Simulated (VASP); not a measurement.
# Ti2Nb (Ti2Nb in the C11b ordering) (I4/mmm) in VASP: further runs

Runs on Ti2Nb (Ti2Nb in the C11b ordering). Level: LDA. Tasks: single point.

Everything below comes from runs of VASP 6.6.1. Logs are shortened: lines on timing, memory, paths and dates and some standing lists are left out, and cuts for length are marked.

**1. The cell of the first run**

The structure is tetragonal, space group I4/mmm (No. 139). Conventional cell: a = 3.247 Å, b = 3.247 Å, c = 9.217 Å, α = 90.00°, β = 90.00°, γ = 90.00°. Within 3.6 Å of Nb (site symmetry 4/mmm) lie 10 Ti at 2.73 to 3.13 Å and 4 Nb at 3.25 Å. Within 3.6 Å of Ti (site symmetry 4mm) lie 5 Nb at 2.73 to 3.13 Å and 9 Ti at 2.83 to 3.25 Å.

**2. Single point, LDA**

Contents of INCAR:

```
PREC     = Accurate       # precision mode
ENCUT    = 520            # plane-wave cutoff, eV
EDIFF    = 1E-7           # SCF threshold, eV
ISMEAR   = 0              # smearing method
SIGMA    = 0.1            # smearing width, eV
LREAL    = False          # projectors in reciprocal space
LASPH    = True           # aspherical terms in the spheres
NELM     = 60             # most SCF steps
ALGO     = Normal         # electronic algorithm
ISIF     = 2              # what is computed and relaxed
LWAVE    = False          # write WAVECAR
LCHARG   = False          # write CHGCAR
GGA      = CA             # functional
NBANDS   = 26             # bands
```

Contents of KPOINTS:

```
regular mesh
0
Gamma
  6 6 6
```

Contents of POSCAR:

```
Ti2Nb
1.0
    3.2473091224      0.0000000000     -0.0000016465
    0.0000000000      3.2473091224     -0.0000016465
    1.6236568979      1.6236568979      4.6086018239
Nb Ti
1 2
Direct
    0.0000000000      0.0000000000      0.0000000000
    0.6599481280      0.6599481280      0.6801037440
    0.3400518720      0.3400518720      0.3198962560
```

Potentials or basis: VASP PAW LDA potentials, release 64 (Nb_sv, Ti_sv).

The run is started by

```sh
$ cat potpaw_LDA.64/Nb_sv/POTCAR potpaw_LDA.64/Ti_sv/POTCAR > POTCAR
$ mpirun -np 1 vasp_std > vasp.out
```

OUTCAR:

```text
PREC = Accurate
   ENCUT = 520
   EDIFF = 1E-7
   ISMEAR = 0
   LREAL = False
   LASPH = True
   NELM = 60
   ISIF = 2
   GGA = CA

 ion  position               nearest neighbor table
   1  0.000  0.000  0.000-   2 2.73   3 2.73   2 2.73   2 2.73   3 2.73   3 2.73   2 2.73   3 2.73

   2  0.660  0.660  0.680-   1 2.73   1 2.73   1 2.73   1 2.73   3 2.83   3 2.83   3 2.83   3 2.83

   3  0.340  0.340  0.320-   1 2.73   1 2.73   1 2.73   1 2.73   2 2.83   2 2.83   2 2.83   2 2.83

  LATTYP: Found a body centered tetragonal cell.
 ALAT       =     3.2473091224
 C/A-ratio  =     2.8384137738

  Lattice vectors:

 A1 = (   1.6236522245,  -1.6236568979,  -4.6086034704)
 A2 = (  -1.6236568979,   1.6236522245,  -4.6086034704)
 A3 = (   1.6236568979,   1.6236568979,   4.6086018239)

Analysis of symmetry for initial positions (statically):
=====================================================================
 Subroutine PRICEL returns:
 Original cell was already a primitive cell.

 Routine SETGRP: Setting up the symmetry group for a
 body centered tetragonal supercell.

 Subroutine GETGRP returns: Found 16 space group operations
 (whereof 16 operations were pure point group operations)
 out of a pool of 16 trial point group operations.

The static configuration has the point symmetry D_4h.

Analysis of symmetry for dynamics (positions and initial velocities):
=====================================================================
 Subroutine PRICEL returns:
 Original cell was already a primitive cell.

 Routine SETGRP: Setting up the symmetry group for a
 body centered tetragonal supercell.

 Subroutine GETGRP returns: Found 16 space group operations
 (whereof 16 operations were pure point group operations)
 out of a pool of 16 trial point group operations.

The dynamic configuration has the point symmetry D_4h.

 Subroutine INISYM returns: Found 16 space group operations
 (whereof 16 operations are pure point group operations),
 and found     1 'primitive' translations

----------------------------------------------------------------------------------------

                                     Primitive cell

  volume of cell :      48.5978

  direct lattice vectors                    reciprocal lattice vectors
     3.247309122  0.000000000 -0.000001647     0.307947221 -0.000000055 -0.108492892
     0.000000000  3.247309122 -0.000001647    -0.000000055  0.307947221 -0.108492892
     1.623656898  1.623656898  4.608601824     0.000000110  0.000000110  0.216985472

  length of vectors
     3.247309122  3.247309122  5.148954672     0.326499922  0.326499922  0.216985472

  position of ions in fractional coordinates (direct lattice)
     0.000000000  0.000000000  0.000000000
     0.659948128  0.659948128  0.680103744
     0.340051872  0.340051872  0.319896256

  ion indices of the primitive-cell ions
   primitive index   ion index
                 1           1
                 2           2
                 3           3

----------------------------------------------------------------------------------------

 KPOINTS: regular mesh

Automatic generation of k-mesh.
 Grid dimensions read from file:
 generate k-points for:    6    6    6

 Generating k-lattice:

  Cartesian coordinates                     Fractional coordinates (reciprocal lattice)
     0.051324537 -0.000000009 -0.018082149     0.166666667  0.000000000  0.000000000
    -0.000000009  0.051324537 -0.018082149     0.000000000  0.166666667  0.000000000
     0.000000018  0.000000018  0.036164245     0.000000000  0.000000000  0.166666667

  Length of vectors
     0.054416654  0.054416654  0.036164245

  Shift w.r.t. Gamma in fractional coordinates (k-lattice)
     0.000000000  0.000000000  0.000000000

 Subroutine IBZKPT returns following result:
 ===========================================

 Found     30 irreducible k-points:

 Following reciprocal coordinates:
            Coordinates               Weight
  0.000000  0.000000  0.000000      1.000000
  0.166667 -0.000000  0.000000      8.000000
  0.333333 -0.000000  0.000000      8.000000
  0.500000 -0.000000  0.000000      4.000000
  0.166667  0.166667  0.000000      8.000000
  0.333333  0.166667  0.000000     16.000000
[... 16 lines left out ...]
 -0.333333 -0.333333  0.166667      4.000000
 -0.166667 -0.333333  0.166667     16.000000
 [... further k-points ...]
   k-points           NKPTS =     30   k-points in BZ     NKDIM =     30   number of bands    NBANDS=     26
   number of dos      NEDOS =    301   number of ions     NIONS =      3
   total plane-waves  NPLWV =  23040
   dimension x,y,z NGX =    24 NGY =   24 NGZ =   40
   dimension x,y,z NGXF=    48 NGYF=   48 NGZF=   80
   ions per type =               1   2
   NGX,Y,Z   is equivalent  to a cutoff of  12.29, 12.29, 12.91 a.u.
   NGXF,Y,Z  is equivalent  to a cutoff of  24.57, 24.57, 25.83 a.u.
 SYSTEM =  unknown system
   PREC   = accura    normal or accurate (medium, high low for compatibility)
   ISTART =      0    job   : 0-new  1-cont  2-samecut
   ICHARG =      2    charge: 1-file 2-atom 10-const
   ISPIN  =      1    spin polarized calculation?
   LNONCOLLINEAR =      F non collinear calculations
   LSORBIT =      F    spin-orbit coupling
   LASPH  =      T    aspherical Exc in radial PAW
   ENCUT  =  520.0 eV  38.22 Ry    6.18 a.u.   6.04  6.04  9.57*2*pi/ulx,y,z
   NELM   =     60;   NELMIN=  2; NELMDL= -5     # of ELM steps
   EDIFF  = 0.1E-06   stopping-criterion for ELM
   LREAL  =      F    real-space projection
   EDIFFG = 0.1E-05   stopping-criterion for IOM
   NSW    =      0    number of steps for IOM
   IBRION =     -1    ionic relax: 0-MD 1-quasi-New 2-CG
   NFREE  =      0    steps in history (QN), initial steepest desc. (CG)
   ISIF   =      2    stress and relaxation
   ISYM   =      2    0-nonsym 1-usesym 2-fastsym
   POTIM  = 0.5000    time-step for ionic-motion
   TEBEG  =    0.0;   TEEND  =   0.0 temperature during run
   PSTRESS=    0.0 pullay stress
   NELECT =      37.0000    total number of electrons
   NUPDOWN=      -1.0000    fix difference up-down
   EMIN   =  10.00;   EMAX   =-10.00  energy-range for DOS
   EFERMI =   0.00;   METHOD = LEGACY
   ISMEAR =     0;   SIGMA  =   0.10  broadening in eV -4-tet -1-fermi 0-gaus
   EFERMI_NEDOS =   21; number of points for ismear=-14 and -15
   IALGO  =     38    algorithm
   IMIX   =      4    mixing-type and parameters
     AMIX     =   0.40;   BMIX     =  1.00
     AMIX_MAG =   1.60;   BMIX_MAG =  1.00
  volume/ion in A,a.u.               =      16.20       109.32
  Fermi-wavevector in a.u.,A,eV,Ry     =   1.494869  2.824893 30.404042  2.234634
  Thomas-Fermi vector in A             =   2.607087
   LORBIT       =      0    0 simple, 1 ext, 2 COOP (PROOUT), +10 PAW based schemes
   GGA     = CA    functional components
   LHFCALC =     F    Hartree Fock is set to
   AEXX    =    0.0000 exact exchange contribution
   IVDW    =     0    specifies the selected vdW correction
   LEPSILON=     F    determine dielectric tensor
   LRPA    =     F    only Hartree local field effects (RPA)
 non-spin polarized calculation
 Gauss-broadening in eV      SIGMA  =   0.10
  energy-cutoff  :      520.00
  volume of cell :       48.60
 maximum number of plane-waves:      1324
   NGX = 13   NGY = 13   NGZ = 19

 number of electron      36.9999990 magnetization

 Free energy of the ion-electron system (eV)
  ---------------------------------------------------
  ext. energy  EPLUGINS =         0.00000000
  ---------------------------------------------------
  free energy    TOTEN  =       -28.23740770 eV

  energy without entropy =      -28.20931798  energy(sigma->0) =      -28.22336284

 E-fermi :   9.9452     XC(G=0): -12.5034

 val. band max:        9.9081713636   @ k =  -0.1667   0.0000   0.1667
 cond. band min:       9.9630819007   @ k =   0.3333  -0.0000   0.1667
 fundamental gap:      0.0549105371
 Fermi energy:         9.9452091880

 k-point     1 :       0.0000    0.0000    0.0000
  band No.  band energies     occupation
      1     -45.7108      2.00000
      2     -45.5591      2.00000
      3     -43.6959      2.00000
      4     -22.5226      2.00000
      5     -22.3387      2.00000
      6     -22.3387      2.00000
[... 18 lines left out ...]
     25      12.5129      0.00000
     26      12.9490      0.00000

 k-point     2 :       0.1667   -0.0000    0.0000
  band No.  band energies     occupation
      1     -45.6949      2.00000
      2     -45.5653      2.00000
      3     -43.6943      2.00000
      4     -22.5514      2.00000
      5     -22.4294      2.00000
      6     -22.3246      2.00000
[... 18 lines left out ...]
     25      12.3957      0.00000
     26      13.3414      0.00000

 k-point     3 :       0.3333   -0.0000    0.0000
  band No.  band energies     occupation
      1     -45.6572      2.00000
      2     -45.5832      2.00000
      3     -43.6914      2.00000
      4     -22.6038      2.00000
      5     -22.5065      2.00000
      6     -22.2803      2.00000
[... 18 lines left out ...]
     25      12.6214      0.00000
     26      13.5523      0.00000

 k-point     4 :       0.5000   -0.0000    0.0000
  band No.  band energies     occupation
      1     -45.6254      2.00000
      2     -45.6051      2.00000
      3     -43.6901      2.00000
      4     -22.6412      2.00000
      5     -22.4856      2.00000
      6     -22.2790      2.00000
[... 18 lines left out ...]
     25      13.1185      0.00000
     26      13.7830      0.00000
[... 496 lines left out ...]
      1     -45.6222      2.00000
      2     -45.6021      2.00000
      3     -43.6835      2.00000
      4     -22.5740      2.00000
      5     -22.5288      2.00000
      6     -22.3780      2.00000
[... 18 lines left out ...]
     25      13.2307      0.00000
     26      13.5420      0.00000

 k-point    23 :      -0.3333   -0.3333    0.1667
  band No.  band energies     occupation
      1     -45.6138      2.00000
      2     -45.6049      2.00000
      3     -43.6762      2.00000
      4     -22.5753      2.00000
      5     -22.4926      2.00000
      6     -22.4756      2.00000
[... 18 lines left out ...]
     25      13.5270      0.00000
     26      13.5495      0.00000

 k-point    24 :      -0.1667   -0.3333    0.1667
  band No.  band energies     occupation
      1     -45.6330      2.00000
      2     -45.5996      2.00000
      3     -43.6873      2.00000
      4     -22.5313      2.00000
      5     -22.4750      2.00000
      6     -22.4103      2.00000
[... 18 lines left out ...]
     25      13.3292      0.00000
     26      13.6878      0.00000

 [... further k-points ...]
[... 5 lines left out ...]
  --------------------------------------------------------------------------------------
  -------------------------------------------------------------------------------------
  Total        0.0297489      0.0297489     -0.1741408     -0.0000000     -0.0000001     -0.0000001
  in kB        0.9807658      0.9807658     -5.7410930     -0.0000000     -0.0000034     -0.0000034
  external PRESSURE =      -1.2598538 kB  Pullay stress =       0.0000000 kB

 VOLUME and BASIS-vectors are now :
 -----------------------------------------------------------------------------
  energy-cutoff  :      520.00
  volume of cell :       48.60
      direct lattice vectors                 reciprocal lattice vectors
     3.247309122  0.000000000 -0.000001647     0.307947221 -0.000000055 -0.108492892
     0.000000000  3.247309122 -0.000001647    -0.000000055  0.307947221 -0.108492892
     1.623656898  1.623656898  4.608601824     0.000000110  0.000000110  0.216985472

 POSITION                                       TOTAL-FORCE (eV/Angst)
 -----------------------------------------------------------------------------------
      0.00000      0.00000      0.00000         0.000000      0.000000      0.000000
      3.24731      3.24731      3.13433        -0.000000     -0.000000     -0.002412
      1.62366      1.62366      1.47427         0.000000      0.000000      0.002412
 -----------------------------------------------------------------------------------
    total drift:                               -0.000000     -0.000000     -0.000000

  FREE ENERGIE OF THE ION-ELECTRON SYSTEM (eV)
  ---------------------------------------------------
  free  energy   TOTEN  =       -28.2374076954 eV

  energy  without entropy=      -28.2093179786  energy(sigma->0) =      -28.22336284
```

Run time: 39 s. Hardware: 1 thread of Intel Xeon Platinum 8488C (Sapphire Rapids), shared host; peak memory 0.16 GiB.

What came out:

```yaml
Free_energy: -28.2374 eV
Pressure: -0.1 GPa
```

Forces in eV/Å, atoms in the order of the input:
```
Nb   0.000  0.000  0.000
Ti   0.000  0.000 -0.002
Ti   0.000  0.000  0.002
```

Levels at points of the mesh, in eV from the Fermi level:
| k point | band 15 | band 16 | band 17 | band 18 | band 19 | band 20 | band 21 | band 22 |
| --- | --- | --- | --- | --- | --- | --- | --- | --- |
| (0.00, 0.00, 0.00) | -2.37 | -1.34 | -1.21 | 0.39 | 0.98 | 0.98 | 1.93 | 1.93 |
| (0.50, 0.00, 0.00) | -2.27 | -1.24 | -0.97 | -0.24 | -0.18 | 0.61 | 1.76 | 2.28 |
| (0.50, 0.50, 0.00) | -1.35 | -1.03 | -0.86 | -0.77 | -0.30 | 0.20 | 1.66 | 2.58 |
| (0.00, 0.00, 0.50) | -3.28 | -2.93 | 0.64 | 0.64 | 0.77 | 0.77 | 1.08 | 1.12 |

**3. Single point, LDA**

This run uses another cell than the first one, of 17.76 Å³/atom, 1.096 times its volume.

Contents of INCAR:

```
SYSTEM = Ti2Nb
PREC = Accurate ; ENCUT = 520
EDIFF = 1E-6 ; ISMEAR = 0
SIGMA = 0.1 ; LREAL = .FALSE.
LASPH = .TRUE. ; NELM = 100
ALGO = Normal ; ISIF = 2
LWAVE = .FALSE. ; LCHARG = .TRUE.
GGA = CA ; LELF = .TRUE.
LVHAR = .TRUE. ; NBANDS = 26
```

Contents of KPOINTS:

```
Automatic mesh
0
G
  6 6 6
  0 0 0
```

Contents of POSCAR:

```
Ti2Nb
1.0
    3.2870700000      0.0000000000      0.0000000000
    0.0000000000      3.2870700000      0.0000000000
    1.6435400000      1.6435400000      4.9306100000
Nb Ti
1 2
Direct
    0.0000000000      0.0000000000      0.0000000000
    0.6666666700      0.6666666700      0.6666666700
    0.3333333300      0.3333333300      0.3333333300
```

Potentials or basis: VASP PAW LDA potentials, release 64 (Nb_sv, Ti_sv).

The run is started by

```sh
$ cat potpaw_LDA.64/Nb_sv/POTCAR potpaw_LDA.64/Ti_sv/POTCAR > POTCAR
$ mpirun -np 1 vasp_std > vasp.out
```

Run time: 44 s. Hardware: 1 thread of Intel Xeon Platinum 8488C (Sapphire Rapids), shared host; peak memory 0.16 GiB.

The run converged. Its results:

```
Free energy   : -28.0027 eV
Pressure      : -11.4 GPa
Largest force : 0.554 eV/Å
```

Forces on the atoms (eV/Å):
```
Nb   0.000  0.000  0.000
Ti   0.000  0.000  0.554
Ti   0.000  0.000 -0.554
```

Stress tensor (GPa, compression positive):
```
-10.74   0.00   0.00
  0.00 -10.74   0.00
  0.00   0.00 -12.69
```

Levels at points of the mesh, in eV from the Fermi level:
```tsv
k point	band 15	band 16	band 17	band 18	band 19	band 20	band 21	band 22
(0.00, 0.00, 0.00)	-2.04	-1.49	-1.12	0.72	0.72	0.75	2.01	2.01
(0.50, 0.00, 0.00)	-2.20	-0.85	-0.74	-0.13	0.07	0.55	1.53	1.70
(0.50, 0.50, 0.00)	-1.47	-1.13	-0.98	-0.59	-0.26	0.21	1.54	2.74
(0.00, 0.00, 0.50)	-2.73	-2.64	0.55	0.55	0.91	0.91	1.05	1.17
```
